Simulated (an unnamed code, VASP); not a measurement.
# Cross-check of TiSe2 between VASP and the unnamed code, part 3 of 3

One calculation is typed for both programs; each brings its own data sets. How far apart do they land? The cell is taken from a series of runs on this material, whose earlier steps may have relaxed, scaled, displaced or heated it; both programs get it as it stands.

VASP 6.6.1 and the unnamed code.

So far: The structure; the unnamed code: zone-centre phonons, PBE, pair 1; VASP: zone-centre phonons, PBE, pair 1; Differences.

## (5) the unnamed code: zone-centre phonons, PBE, pair 2

Level of this step: the unnamed code beside VASP: Kohn-Sham DFT, plane waves, PBE (unnamed code).

Second derivatives magnify differences that forces hide, and they need a tight electronic threshold.

The cell is taken from a series of runs on this material, whose earlier steps may have relaxed, scaled, displaced or heated it; both programs get it as it stands.

Contents of input.yaml:

```yaml
crystal:
  lattice:
    - [3.4236962725, 0.0, 0.0]
    - [-1.7118481363, 2.9650079468, 0.0]
    - [0.0, 0.0, 30.46]
  atoms:
    - { symbol: Ti, position: [0.3333333333, 0.6666666667, 0.3282994091] }
    - { symbol: Se, position: [0.6666666667, 0.3333333333, 0.3820129252] }
    - { symbol: Se, position: [0.6666666667, 0.3333333333, 0.274585893] }
  periodic: [true, true, false]
kpoints:
  mp_grid: { grid: [9, 9, 1] }
hamiltonian:
  xc: pbe
  pseudopotentials: { kind: paw, paw: { folder: soft_1 } }
scf:
  occupations: { method: fixed }
output:
  eigenvalues: true
phonons:
  method: dfpt
```

The run is started by

```console
> dft run input.yaml --threads 4 --pin off --max-ram 16384MiB --backend cpu --events-out ev --progress --plain --runs-dir out
```

Numbers of over 12 decimals in the logs are rounded to 6 here.

The log of the run:

```text
[...]
Crystal: 3 atoms, lattice volume = 309.208 Å³
Basis set: ecut = 420 eV, 6041 PW (Γ), exchange–correlation on 48×48×432 points (8 copies of the dense FFT grid, shifted against one another)
Bands: 27, of which v1, the nominal top of the filled ones, is band 22 counted from 1 (21 counted from 0)
Symmetry: 12 space group operations
[...]
k-point 2: bands = [... 18 lower, -7.7427, -6.6648, -6.5606, -6.4859, -5.1170, -3.3801, -3.2191, -3.1415, ... 1 higher]
  k-point 24: bands = [... 18 lower, -8.8007, -7.8101, -7.5542, -6.4934, -5.2044, -3.4826, -3.3963, -2.9495, ... 1 higher]
[...]
ASR residual: 6.723e-5 → 0.000e0 eV/Å²; symmetrization residual: 1.519e-5 eV/Å²
[...]
ASR residual per site (eV/Å²): 3.31e-5 6.72e-5 5.61e-5
  Γ frequencies (cm⁻¹): 0.00 0.00 0.00 72.26 72.26 214.34 218.06 218.06 311.47
[...]
[key lines of the parts left out:]
SCF converged after 13 iterations
Free energy (F): -13440.826633 eV
Fermi energy:    -5.962045 eV
```

Run time: 46 s. Hardware: 4 threads of Arm Neoverse V1, shared host; peak memory 1.2 GiB.

## (6) VASP: zone-centre phonons, PBE, pair 2

The same cell, functional and mesh now go to VASP, with its own data sets.

Contents of INCAR:

```
SYSTEM = TiSe2
PREC = Accurate
ENCUT = 500
EDIFF = 1E-08
NELM = 120
ISMEAR = 0
SIGMA = 0.01
LREAL = .FALSE.
ALGO = Normal
GGA = PE
NBANDS = 18
LASPH = .TRUE.
LORBIT = 11
LWAVE = .FALSE.
LCHARG = .FALSE.
ISIF = 2
IBRION = 8
GGA_COMPAT = .FALSE.
EFERMI = MIDGAP
NELMDL = -8
KPAR = 2
```

Contents of POSCAR:

```
TiSe2
1.0
    3.4236962725      0.0000000000      0.0000000000
   -1.7118481363      2.9650079468      0.0000000000
    0.0000000000      0.0000000000     30.4600000000
Ti Se
1 2
Direct
    0.3333333333      0.6666666667      0.3282994091
    0.6666666666      0.3333333334      0.3820129252
    0.6666666666      0.3333333334      0.2745858930
```

Contents of KPOINTS:

```
Automatic mesh
0
Gamma
9 9 1
0 0 0
```

Potentials, in the order of the species: Ti_sv and Se (PBE family, release 64).

The run is started by

```console
> mpirun -np 2 vasp_std
```

The log of the run:

```text
[... set-up lines as in an earlier step ...]
 entering main loop
       N       E                     dE             d eps       ncg     rms          rms(c)
DAV:   1     0.169307866186E+03    0.16931E+03   -0.10240E+04   528   0.964E+02
DAV:   2     0.401540415651E+01   -0.16529E+03   -0.16207E+03   566   0.240E+02
DAV:   3    -0.195148528717E+02   -0.23530E+02   -0.23440E+02   756   0.827E+01
DAV:   4    -0.205982908930E+02   -0.10834E+01   -0.10805E+01   572   0.166E+01
[...]
DAV:  28    -0.178140746900E+02   -0.12128E-06    0.41595E-10   344   0.120E-04    0.372E-05
DAV:  29    -0.178140747484E+02   -0.58374E-07    0.51339E-10   320   0.169E-04    0.362E-05
DAV:  30    -0.178140747545E+02   -0.60550E-08    0.10293E-09   258   0.819E-05
   1 F= -.17814075E+02 E0= -.17814075E+02  d E =0.000000E+00
 Linear response reoptimize wavefunctions to high precision
DAV:   1    -0.178140747549E+02   -0.40291E-09    0.11203E-09   288   0.356E-05
DAV:   2    -0.178140747548E+02    0.38199E-10    0.11382E-09   254   0.139E-05
[...]
RMM:  13    -0.749279247539E-01    0.76652E-07   -0.23894E-08  3898   0.210E-04    0.146E-05
RMM:  14    -0.749279409798E-01   -0.16226E-07    0.68909E-08  3959   0.118E-04    0.113E-05
RMM:  15    -0.749279440189E-01   -0.30391E-08   -0.11041E-08  3969   0.681E-05    0.703E-06
 first order change of Fermi-energy   0.65313E+00
 force on displaced ion       2 direction 1 :  -2.392   0.003   0.004
 Linear response progress:
  Degree of freedom:   4/  4
       N       E                     dE             d eps       ncg     rms          rms(c)
RMM:   1    -0.130829698903E+00   -0.13083E+00    0.11137E-02  1018   0.159E+00
RMM:   2    -0.125336532309E+00    0.54932E-02   -0.47450E-03   860   0.364E-01    0.130E-01
RMM:   3    -0.125521777412E+00   -0.18525E-03   -0.10006E-03   826   0.222E-01    0.127E-01
RMM:   4    -0.125430780202E+00    0.90997E-04   -0.47549E-04   846   0.163E-01    0.578E-02
[...]
RMM:  19    -0.125571350610E+00   -0.18272E-07   -0.52032E-08  1012   0.323E-05    0.495E-06
RMM:  20    -0.125571362901E+00   -0.12291E-07    0.28745E-08   995   0.221E-05    0.222E-06
RMM:  21    -0.125571360837E+00    0.20634E-08    0.11322E-08  1018   0.109E-05    0.181E-06
 first order change of Fermi-energy   0.88196E+00
 force on displaced ion       2 direction 3 :   0.000  -0.000  -9.993
 Linear response finished
```

Hardware: 2 MPI ranks of Intel Xeon 6975P-C (Granite Rapids), shared host.

From OUTCAR (step 6):

```text
  Total        1.4153658      1.4153658      0.0670797     -0.0000000     -0.0000000      0.0000000
  in kB        7.3337871      7.3337871      0.3475765     -0.0000000     -0.0000000      0.0000000
  external PRESSURE =       5.0050502 kB  Pullay stress =       0.0000000 kB

 POSITION                                       TOTAL-FORCE (eV/Angst)
 -----------------------------------------------------------------------------------
     -0.00000      1.97667     10.00000        -0.000000     -0.000000      0.000000
      1.71185      0.98834     11.63611         0.000000      0.000000      0.023961
      1.71185      0.98834      8.36389         0.000000      0.000000     -0.023961
 -----------------------------------------------------------------------------------
    total drift:                                0.000001     -0.000001     -0.000013

[... 1 part as in an earlier step ...]

[... 1 further part left out ...]
```

## (7) Differences

What differs besides the data sets and the points named for the pairs above, as far as they apply: the data sets hold 44 valence electrons in the unnamed code (on its PAW soft_1 files) and 24 in VASP. Total energies have different zeros and are not compared.

The two programs side by side:

| quantity | unnamed code | VASP | difference |
| --- | --- | --- | --- |
| optical mode 1 to 2 (cm⁻¹) | 72.3 | 72.9 | -0.83 % |
| optical mode 3 (cm⁻¹) | 214.3 | 214.8 | -0.24 % |
| optical mode 4 to 5 (cm⁻¹) | 218.1 | 219.3 | -0.57 % |
| optical mode 6 (cm⁻¹) | 311.5 | 312.4 | -0.30 % |

Modes are paired by rising frequency, not by their patterns, so a pair may set unlike modes beside each other; they are those without the splitting of longitudinal modes. Where the cell holds vacuum, a pressure given here is an average over it and none of the material.

## (8) Outcome

```yaml
r_m_s_difference_of_the_optical_zone_centre_modes_each_program_s_sorted_by_frequency_zone_centre_phonons_pbe_pair_1: 0.88 cm⁻¹
difference_in_optical_mode_1_to_2_zone_centre_phonons_pbe_pair_1: -0.6 %
r_m_s_difference_of_the_optical_zone_centre_modes_each_program_s_sorted_by_frequency_zone_centre_phonons_pbe_pair_2: 0.91 cm⁻¹
difference_in_optical_mode_1_to_2_zone_centre_phonons_pbe_pair_2: -0.8 %
```

What this shows: The r.m.s. difference of the optical zone-centre modes, each program's sorted by frequency is 0.88 cm⁻¹ (zone-centre phonons, PBE, pair 1). The data sets hold unlike numbers of valence electrons (44 in the unnamed code and 24 in VASP), so part of the differences may come from the potentials. Among the rows given in per cent, the largest difference of the zone-centre phonons, PBE, pair 1 pair is in optical mode 1 to 2, -0.6 %. Among the rows given in per cent, the largest difference of the zone-centre phonons, PBE, pair 2 pair is in optical mode 1 to 2, -0.8 %. How closely two codes agree says nothing of how well the functional describes the real material.

[Lines on the potential files, build, host, timing and source positions are cut from VASP's logs without a mark.]

[Logs are printed without paths, hosts, clocks, repeated set-up lines and the standing remarks that a program may print on its own settings, such as how far it seeks lower states.]

[Hosts, paths, dates, database ids (printed as entryN), source tags and the programs' standing remarks are cut or masked in the printed files.]

[VASP runs that did not converge can be left out without a line of their own.]
